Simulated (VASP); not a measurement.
OSZICAR of a VASP run on W (bcc):

File OSZICAR:
```
       N       E                     dE             d eps       ncg     rms          rms(c)
DAV:   1     0.627256835161E+02    0.62726E+02   -0.68206E+03  2323   0.122E+03
DAV:   2    -0.123297632491E+02   -0.75055E+02   -0.72462E+02  2477   0.290E+02
DAV:   3    -0.135800212482E+02   -0.12503E+01   -0.12398E+01  2613   0.381E+01
DAV:   4    -0.135861489741E+02   -0.61277E-02   -0.61275E-02  2458   0.292E+00
DAV:   5    -0.135862000659E+02   -0.51092E-04   -0.51092E-04  2596   0.265E-01    0.202E+01
DAV:   6    -0.130848989399E+02    0.50130E+00   -0.59895E-01  2432   0.103E+01    0.793E+00
DAV:   7    -0.129518064599E+02    0.13309E+00   -0.31883E-01  2504   0.703E+00    0.696E-01
DAV:   8    -0.129471070483E+02    0.46994E-02   -0.35307E-03  2348   0.851E-01    0.103E-01
DAV:   9    -0.129471265121E+02   -0.19464E-04   -0.67787E-05  2617   0.104E-01    0.568E-02
DAV:  10    -0.129471241570E+02    0.23551E-05   -0.11149E-05  2477   0.489E-02    0.143E-02
DAV:  11    -0.129471247835E+02   -0.62651E-06   -0.20774E-07  1335   0.518E-03
   1 F= -.12947125E+02 E0= -.12947170E+02  d E =-.129471E+02
       N       E                     dE             d eps       ncg     rms          rms(c)
DAV:   1    -0.129511672914E+02   -0.40431E-02   -0.10047E-01  2348   0.502E+00    0.826E-01
DAV:   2    -0.129474541379E+02    0.37132E-02   -0.55780E-03  2333   0.101E+00    0.187E-01
DAV:   3    -0.129468412135E+02    0.61292E-03   -0.16938E-03  2387   0.542E-01    0.144E-01
DAV:   4    -0.129468408211E+02    0.39237E-06   -0.44720E-05  2354   0.883E-02    0.134E-02
DAV:   5    -0.129468404964E+02    0.32477E-06   -0.15808E-06  1771   0.161E-02
   2 F= -.12946840E+02 E0= -.12946905E+02  d E =0.284287E-03
       N       E                     dE             d eps       ncg     rms          rms(c)
DAV:   1    -0.129498094328E+02   -0.29686E-02   -0.62204E-02  2348   0.394E+00    0.658E-01
DAV:   2    -0.129475289369E+02    0.22805E-02   -0.33563E-03  2333   0.790E-01    0.150E-01
DAV:   3    -0.129471373022E+02    0.39163E-03   -0.11037E-03  2390   0.439E-01    0.119E-01
DAV:   4    -0.129471486954E+02   -0.11393E-04   -0.24541E-05  2356   0.659E-02    0.151E-02
DAV:   5    -0.129471480720E+02    0.62348E-06   -0.26024E-06  2357   0.211E-02
   3 F= -.12947148E+02 E0= -.12947198E+02  d E =-.232884E-04
```

### Question
Which electronic solver shows in the log?

### Answer
It is blocked Davidson (ALGO = Normal, or the opening steps of other solvers). The INCAR had ALGO = Normal.

### Question
Can the final energy be trusted as converged?

### Answer
The calculation finished and met its thresholds. It stopped with EDIFF = 1E-6, NELM = 100, NSW = 60 and EDIFFG = -0.01 after 3 ionic steps (PBE GGA, plane waves, VASP's PBE PAW potentials (set 64)).

The compound is W in the bcc structure. This run relaxes it. Symmetry was kept, so distortions that lower it aren't found. The start is the result of an earlier pass.
